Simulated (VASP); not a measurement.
These are r2SCAN meta-GGA, VASP's PBE PAW potentials (set 64) (plane waves; VASP) values and carry that method's errors.

Input for VASP

POSCAR:
```
Na2CN2
1
    2.4942166878    -2.4720801276     0.0017126517
    2.4942166878     2.4720801276     0.0017126517
   -1.8594392304     0.0000000000     5.1964918359
Na C N
2 1 2
Direct
  0.3248502981   0.3248502981   0.6910271805
  0.6751497019   0.6751497019   0.3089728195
  1.0000000000   1.0000000000   0.0000000000
  0.1566444531   0.1566444531   0.2288931403
  0.8433555469   0.8433555469   0.7711068597
```

File KPOINTS:
```
Automatic mesh
0
Gamma
6 6 4
0 0 0
```

**INCAR**
```
ALGO = Normal
LMIXTAU = .True.
SYSTEM = Na2CN2
NELM = 100   ! most electronic steps
LREAL = .False.   ! projection in real space or not
PREC = Accurate
LCHARG = .False.
LWAVE = .False.
NSW = 60   ! most ionic steps
METAGGA = R2SCAN
EDIFFG = -0.02   ! ionic stop
ISMEAR = 0   ! Gaussian
LASPH = .True.   ! aspherical one-centre terms
EDIFF = 1E-6   ! SCF stop (eV)
ISIF = 3   ! ions, shape and volume
SIGMA = 0.05   ! width (eV)
ENCUT = 520   ! plane-wave cut-off (eV)
IBRION = 2   ! conjugate gradients
```

POTCAR, in this order: Na_pv C N (PBE.64 set). Program: vasp_std.

Output of the run:

OSZICAR:
```
       N       E                     dE             d eps       ncg     rms          rms(c)
DAV:   1     0.261591975775E+03    0.26159E+03   -0.15679E+04  1694   0.186E+03
DAV:   2    -0.226264293952E+02   -0.28422E+03   -0.27602E+03  2072   0.452E+02
DAV:   3    -0.466932844160E+02   -0.24067E+02   -0.23876E+02  2096   0.139E+02
DAV:   4    -0.473046310271E+02   -0.61135E+00   -0.60960E+00  2378   0.233E+01
DAV:   5    -0.473122549253E+02   -0.76239E-02   -0.76219E-02  2092   0.260E+00    0.103E+01
DAV:   6    -0.398344877210E+02    0.74778E+01   -0.10352E+01  2470   0.280E+01    0.544E+00
DAV:   7    -0.373958194563E+02    0.24387E+01   -0.74944E-01  2092   0.838E+00    0.268E+00
DAV:   8    -0.403142246951E+02   -0.29184E+01   -0.24569E+00  2152   0.962E+00    0.221E+00
DAV:   9    -0.400557254363E+02    0.25850E+00   -0.78567E-02  1892   0.289E+00    0.180E+00
DAV:  10    -0.391947742856E+02    0.86095E+00   -0.41892E-01  1928   0.576E+00    0.673E-01
DAV:  11    -0.381845340455E+02    0.10102E+01   -0.26620E-01  1768   0.557E+00    0.523E-01
DAV:  12    -0.382823429428E+02   -0.97809E-01   -0.37810E-02  1704   0.220E+00    0.456E-01
DAV:  13    -0.383016920877E+02   -0.19349E-01   -0.24856E-03  2290   0.520E-01    0.397E-01
DAV:  14    -0.383438680964E+02   -0.42176E-01   -0.29914E-02  1774   0.156E+00    0.140E-01
DAV:  15    -0.383560898421E+02   -0.12222E-01   -0.73094E-03  1760   0.968E-01    0.787E-02
DAV:  16    -0.383564733513E+02   -0.38351E-03   -0.27337E-04  1926   0.170E-01    0.666E-02
DAV:  17    -0.383561256313E+02    0.34772E-03   -0.64869E-04  1880   0.339E-01    0.354E-02
DAV:  18    -0.383565921377E+02   -0.46651E-03   -0.17962E-04  1712   0.138E-01    0.213E-02
DAV:  19    -0.383567059612E+02   -0.11382E-03   -0.27422E-05  1862   0.592E-02    0.196E-02
DAV:  20    -0.383567677942E+02   -0.61833E-04   -0.21937E-05  1774   0.515E-02    0.936E-03
DAV:  21    -0.383567611953E+02    0.65989E-05   -0.19037E-05  2082   0.456E-02    0.342E-03
DAV:  22    -0.383567660196E+02   -0.48243E-05   -0.22621E-06  1772   0.174E-02    0.215E-03
DAV:  23    -0.383567652602E+02    0.75932E-06   -0.83636E-07  1228   0.903E-03
   1 F= -.38356765E+02 E0= -.38356765E+02  d E =-.383568E+02
       N       E                     dE             d eps       ncg     rms          rms(c)
DAV:   1    -0.383065435135E+02    0.50223E-01   -0.44397E+00  1756   0.217E+01    0.115E+00
DAV:   2    -0.382741152758E+02    0.32428E-01   -0.14334E-01  2324   0.377E+00    0.755E-01
DAV:   3    -0.382762955230E+02   -0.21802E-02   -0.28661E-02  1756   0.198E+00    0.292E-01
DAV:   4    -0.382707841164E+02    0.55114E-02   -0.22155E-02  1692   0.154E+00    0.112E-01
DAV:   5    -0.382854140756E+02   -0.14630E-01   -0.94464E-03  1696   0.104E+00    0.414E-02
DAV:   6    -0.382866006995E+02   -0.11866E-02   -0.15767E-03  1702   0.453E-01    0.240E-02
DAV:   7    -0.382875080870E+02   -0.90739E-03   -0.29943E-04  1804   0.212E-01    0.125E-02
DAV:   8    -0.382875361533E+02   -0.28066E-04   -0.42197E-05  2034   0.740E-02    0.749E-03
DAV:   9    -0.382875456658E+02   -0.95125E-05   -0.15040E-05  1752   0.409E-02    0.223E-03
DAV:  10    -0.382875519048E+02   -0.62391E-05   -0.38925E-06  1620   0.212E-02    0.150E-03
DAV:  11    -0.382875533598E+02   -0.14550E-05   -0.80101E-07  1460   0.901E-03    0.725E-04
DAV:  12    -0.382875537530E+02   -0.39320E-06   -0.14226E-07   934   0.489E-03
   2 F= -.38287554E+02 E0= -.38287554E+02  d E =0.692115E-01
       N       E                     dE             d eps       ncg     rms          rms(c)
DAV:   1    -0.383722510755E+02   -0.84698E-01   -0.31575E+00  1752   0.186E+01    0.981E-01
DAV:   2    -0.383553053390E+02    0.16946E-01   -0.10283E-01  2342   0.314E+00    0.652E-01
DAV:   3    -0.383510069281E+02    0.42984E-02   -0.17523E-02  1750   0.153E+00    0.300E-01
DAV:   4    -0.383516139824E+02   -0.60705E-03   -0.13756E-02  1700   0.119E+00    0.103E-01
DAV:   5    -0.383582285375E+02   -0.66146E-02   -0.43341E-03  1700   0.685E-01    0.332E-02
DAV:   6    -0.383586114636E+02   -0.38293E-03   -0.78144E-04  1752   0.317E-01    0.177E-02
DAV:   7    -0.383591224825E+02   -0.51102E-03   -0.14644E-04  1826   0.147E-01    0.923E-03
DAV:   8    -0.383590958871E+02    0.26595E-04   -0.43541E-05  1844   0.745E-02    0.340E-03
DAV:   9    -0.383591358187E+02   -0.39932E-04   -0.16450E-05  1728   0.431E-02    0.119E-03
DAV:  10    -0.383591362601E+02   -0.44140E-06   -0.12128E-06  1720   0.124E-02
   3 F= -.38359136E+02 E0= -.38359136E+02  d E =-.237100E-02
       N       E                     dE             d eps       ncg     rms          rms(c)
DAV:   1    -0.383591383216E+02   -0.25029E-05   -0.78604E-05  1754   0.909E-02    0.495E-03
DAV:   2    -0.383591372983E+02    0.10233E-05   -0.27639E-06  2118   0.160E-02    0.319E-03
DAV:   3    -0.383591371576E+02    0.14073E-06   -0.51786E-07  1262   0.860E-03
   4 F= -.38359137E+02 E0= -.38359137E+02  d E =-.237190E-02
```

File OUTCAR:
```
------------------------ aborting loop because EDIFF is reached ----------------------------------------
  FORCE on cell =-STRESS in cart. coord.  units (eV):
  Direction    XX          YY          ZZ          XY          YZ          ZX
  --------------------------------------------------------------------------------------
  Total       -0.0374504     -0.0152199     -0.0799172      0.0000000      0.0000000      0.0460620
  in kB       -0.9378888     -0.3811594     -2.0014037      0.0000000      0.0000000      1.1535534
  external PRESSURE =      -1.1068173 kB  Pullay stress =       0.0000000 kB
  volume of cell :       63.98
      direct lattice vectors                 reciprocal lattice vectors
     2.493750360 -2.472053589  0.000677285     0.200481691 -0.202260988  0.071919202
     2.493750360  2.472053589  0.000677285     0.200481691  0.202260988  0.071919202
    -1.861243185  0.000000000  5.188394363    -0.000052341  0.000000000  0.192719078
 POSITION                                       TOTAL-FORCE (eV/Angst)
 -----------------------------------------------------------------------------------
      0.33391      0.00000      3.58587        -0.011282      0.000000      0.011265
      2.79235      0.00000      1.60388         0.011282      0.000000     -0.011265
     -0.00000      0.00000      0.00000        -0.000000     -0.000000     -0.000000
      0.35437      0.00000      1.18485         0.010053      0.000000      0.013125
      2.77189      0.00000      4.00490        -0.010053      0.000000     -0.013125
 -----------------------------------------------------------------------------------
    total drift:                               -0.000000     -0.000000     -0.000000
  FREE ENERGIE OF THE ION-ELECTRON SYSTEM (eV)
  ---------------------------------------------------
  free  energy   TOTEN  =       -38.3591371576 eV

  energy  without entropy=      -38.3591371576  energy(sigma->0) =      -38.35913716

 reached required accuracy - stopping structural energy minimisation
```
(Selected blocks of OUTCAR.)

**CONTCAR**
```
Na2CN2
   1.00000000000000
     2.4937503604944977   -2.4720535885244512    0.0006772851279497
     2.4937503604944977    2.4720535885244512    0.0006772851279497
    -1.8612431852314972    0.0000000000000000    5.1883943633456919
  Na              C               N
     2     1     2
Direct
     0.3248352783236550    0.3248352783236550    0.6910484014031660
     0.6751647216763451    0.6751647216763451    0.3089515985968339
     0.0000000000000000    0.0000000000000000    0.0000000000000000
     0.1562582046371046    0.1562582046371046    0.2283252871645479
     0.8437417953628954    0.8437417953628954    0.7716747128354521
```

The structure comes from a computed database's Na2CN2 entry (C2/m); how it stands against other phases isn't given here. This run relaxes it. Symmetry was kept, so distortions that lower it aren't found. The start is the result of an earlier pass.
